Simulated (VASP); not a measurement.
A neutral Ge vacancy in Ge (diamond) against the size of the supercell and its k-mesh, ions relaxed at a fixed lattice constant from the ideal sites. The vacancy kept its tetrahedral symmetry, so a Jahn–Teller distortion, which could lower its energy, wasn't tried. The reservoir is the same cell's perfect crystal. Method: PBE GGA, VASP's PBE PAW potentials (set 64) (plane waves; VASP 6.6.1).

Cells with an even electron count and no magnetic element ran without spin. The 1×1×1 meshes hold only Γ and are too coarse for these cells: the negative formation energies are artefacts of the mesh, not a sign that vacancies form by themselves. The denser meshes aren't fully converged either: the perfect crystal's energy per atom should be the same in every cell, but still shifts between them. The scatter of their formation energies thus mixes the effects of mesh and cell size.

```
perfect cell and k-mesh  host energy (eV/atom)  formation energy (eV)
-----------------------  ---------------------  ---------------------
8 atoms, 1×1×1                         -3.2091                  -5.88
8 atoms, 3×3×3                         -4.4700                   2.00
16 atoms, 1×1×1                        -3.1329                  -3.67
16 atoms, 3×3×3                        -4.4728                   2.01
54 atoms, 1×1×1                        -4.1326                   0.09
54 atoms, 2×2×2                        -4.4722                   1.79
64 atoms, 1×1×1                        -4.3645                   0.92
64 atoms, 2×2×2                        -4.4883                   2.17
128 atoms, 1×1×1                       -4.3713             (withheld)
128 atoms, 2×2×2                       -4.4886             (withheld)
```

Q: Complete the blanks.

A: 
- 128 atoms, 2×2×2, formation energy (eV): 1.93
- 128 atoms, 1×1×1, formation energy (eV): 1.26

Runs of the series that failed, ran out of time, didn't relax or are held back are left out.

The cell is a supercell, built from Ge (diamond).
